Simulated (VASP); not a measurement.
A VASP calculation is set up with these files.

KPOINTS:
```
Automatic mesh
0
Gamma
7 7 7
0 0 0
```

POSCAR:
```
SrO
1
    0.0000000000     2.6316000000     2.6316000000
    2.6316000000     0.0000000000     2.6316000000
    2.6316000000     2.6316000000     0.0000000000
Sr O
1 1
Selective dynamics
Direct
 -0.0132998936   0.0132998936   0.0322997416 F F F
  0.5000000000   0.5000000000   0.5000000000 F F F
```

INCAR:
```
SYSTEM = SrO
PREC = Accurate
ENCUT = 520
EDIFF = 1E-6
NELM = 100
ALGO = Normal
LREAL = .FALSE.
LASPH = .TRUE.
ISMEAR = 0
SIGMA = 0.05
GGA = PE
LMAXMIX = 4
LWAVE = .FALSE.
LCHARG = .FALSE.
ISIF = 2
IBRION = 2
NSW = 40
EDIFFG = -0.01
```

POTCAR, in this order: Sr_sv O (PBE.64 set). Program: vasp_std.

**Question.** What happens when VASP runs on this input?

**Answer.** There is a fault: selective dynamics freezes every atom. The run ends without an error. Against the sound run, the energy per atom (σ→0) increases by 0.007 eV/atom; the pressure rises by 0.37 GPa; the band gap rises by 0.05 eV.

File standard output:
```
 POSCAR found type information on POSCAR SrO
 POSCAR found :  2 types and       2 ions
 Reading from existing POTCAR
 Reading from existing POTCAR
 LDA part: xc-table for (Slater+PW92), standard interpolation
 POSCAR, INCAR and KPOINTS ok, starting setup
 WAVECAR not read
 entering main loop
       N       E                     dE             d eps       ncg     rms          rms(c)
DAV:   1     0.751760487454E+02    0.75176E+02   -0.84791E+03  2400   0.128E+03
DAV:   2    -0.104507454150E+02   -0.85627E+02   -0.78893E+02  3284   0.249E+02
DAV:   3    -0.141404700454E+02   -0.36897E+01   -0.36663E+01  3180   0.503E+01
DAV:   4    -0.142451306502E+02   -0.10466E+00   -0.10462E+00  3368   0.756E+00
DAV:   5    -0.142465298941E+02   -0.13992E-02   -0.13992E-02  3204   0.761E-01    0.152E+01
DAV:   6    -0.121668897200E+02    0.20796E+01   -0.10786E+01  2868   0.240E+01    0.182E+01
DAV:   7    -0.120388561846E+02    0.12803E+00   -0.69368E-01  3076   0.714E+00    0.101E+01
DAV:   8    -0.120310314987E+02    0.78247E-02   -0.14174E-01  2508   0.419E+00    0.935E-01
DAV:   9    -0.120319758898E+02   -0.94439E-03   -0.13718E-02  3552   0.994E-01    0.225E-01
DAV:  10    -0.120326606546E+02   -0.68476E-03   -0.11148E-03  2580   0.345E-01    0.707E-02
DAV:  11    -0.120328027672E+02   -0.14211E-03   -0.23590E-04  2908   0.135E-01    0.527E-02
DAV:  12    -0.120328158135E+02   -0.13046E-04   -0.18962E-05  2992   0.444E-02    0.132E-02
DAV:  13    -0.120328178338E+02   -0.20203E-05   -0.49754E-06  2876   0.232E-02    0.251E-03
DAV:  14    -0.120328176084E+02    0.22536E-06   -0.30920E-07  1772   0.578E-03
   1 F= -.12032818E+02 E0= -.12032818E+02  d E =-.120328E+02
 reached required accuracy - stopping structural energy minimisation
```

**OUTCAR**
```
------------------------ aborting loop because EDIFF is reached ----------------------------------------
  FORCE on cell =-STRESS in cart. coord.  units (eV):
  Direction    XX          YY          ZZ          XY          YZ          ZX
  --------------------------------------------------------------------------------------
  Total       -0.3451581     -0.5687354     -0.6149316     -0.0080849      0.0000000      0.0000000
  in kB      -15.1718672    -24.9994955    -27.0301074     -0.3553839      0.0000000      0.0000000
  external PRESSURE =     -22.4004901 kB  Pullay stress =       0.0000000 kB
  volume of cell :       36.45
      direct lattice vectors                 reciprocal lattice vectors
     0.000000000  2.631600000  2.631600000    -0.189998480  0.189998480  0.189998480
     2.631600000  0.000000000  2.631600000     0.189998480 -0.189998480  0.189998480
     2.631600000  2.631600000  0.000000000     0.189998480  0.189998480 -0.189998480
  FREE ENERGIE OF THE ION-ELECTRON SYSTEM (eV)
  ---------------------------------------------------
  free  energy   TOTEN  =       -12.0328176084 eV

  energy  without entropy=      -12.0328176084  energy(sigma->0) =      -12.03281761

 reached required accuracy - stopping structural energy minimisation
```
(Selected blocks of OUTCAR.)

To mend it, correct POSCAR.
POSCAR:
```
SrO
1
    0.0000000000     2.6316000000     2.6316000000
    2.6316000000     0.0000000000     2.6316000000
    2.6316000000     2.6316000000     0.0000000000
Sr O
1 1
Direct
 -0.0132998936   0.0132998936   0.0322997416
  0.5000000000   0.5000000000   0.5000000000
```
The mended run (PBE GGA, plane waves, VASP's PBE PAW potentials (set 64)) converges, and its OSZICAR ends with
```
   5 F= -.12045879E+02 E0= -.12045879E+02  d E =-.130617E-01
```

The compound is SrO in the rock salt structure. The cell was not relaxed at this level, atoms are displaced from their ideal sites.
